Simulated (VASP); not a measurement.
A convergence study with VASP on WS2 (atoms displaced from the space group 194 structure): a few settings are varied, all else stays as given below, so the limit is that of these other settings. The cell's lengths are 1 % over those of the tabulated start and one atom is moved, so it is off equilibrium.

```
WS2
1.0
    1.59075    -2.75526     0.00000
    1.59075     2.75526     0.00000
    0.00000     0.00000    12.44320
W S
2 4
Direct
  0.33333   0.66667   0.25000
  0.66667   0.33333   0.75000
  0.33333   0.66667   0.87800
  0.66667   0.33333   0.37800
  0.66667   0.33333   0.12200
  0.35238   0.68571   0.62200
```

Level of theory: LDA (Ceperley-Alder, Perdew-Zunger), VASP's LDA PAW potentials (set 64) (plane waves; VASP). The last row used: LREAL = Auto, 600 eV cut-off, 7×7×2 Γ-centred mesh, Gaussian smearing of 0.050 eV, potentials W_sv S.

```csv
setting,E (eV/atom),pressure (GPa),largest force (eV/Å),plane waves
"ENCUT = 300, LREAL = .FALSE., PREC = Normal",(withheld),-8.78,(withheld),1320
"ENCUT = 400, LREAL = .FALSE., PREC = Normal",-8.7267,-8.29,1.023,2004
"ENCUT = 500, LREAL = .FALSE., PREC = Normal",-8.7268,-8.30,1.023,2786
"ENCUT = 600, LREAL = .FALSE., PREC = Normal",-8.7272,-8.25,1.025,3673
"ENCUT = 500, LREAL = .FALSE., PREC = Accurate",-8.7268,-8.30,1.024,2786
"ENCUT = 600, LREAL = .FALSE., PREC = Accurate",-8.7272,-8.25,1.025,3673
"ENCUT = 300, LREAL = Auto, PREC = Normal",-8.7242,(withheld),(withheld),1320
"ENCUT = 400, LREAL = Auto, PREC = Normal",-8.7267,-8.26,1.026,2004
"ENCUT = 500, LREAL = Auto, PREC = Normal",-8.7271,-8.16,1.022,2786
"ENCUT = 600, LREAL = Auto, PREC = Normal",-8.7276,-8.34,1.025,3673
"ENCUT = 300, LREAL = Auto, PREC = Accurate",-8.7242,-8.78,1.016,1320
"ENCUT = 400, LREAL = Auto, PREC = Accurate",-8.7272,-8.28,1.023,2004
"ENCUT = 500, LREAL = Auto, PREC = Accurate",-8.7273,-8.30,1.022,2786
"ENCUT = 600, LREAL = Auto, PREC = Accurate",-8.7273,-8.25,1.025,3673
```

Problem. Some entries are withheld; supply them.

Solution. 
- ENCUT = 300, LREAL = .FALSE., PREC = Normal, E (eV/atom): -8.7239
- ENCUT = 300, LREAL = .FALSE., PREC = Normal, largest force (eV/Å): 1.015
- ENCUT = 300, LREAL = Auto, PREC = Normal, pressure (GPa): -8.74
- ENCUT = 300, LREAL = Auto, PREC = Normal, largest force (eV/Å): 1.020

Left out are rungs that failed or repeat a setting and relaxations that didn't move; long series are thinned to 24 rows.

The compound is WS2 in the 2H layered structure. The cell was not relaxed at this level, it is distorted from the ideal structure.
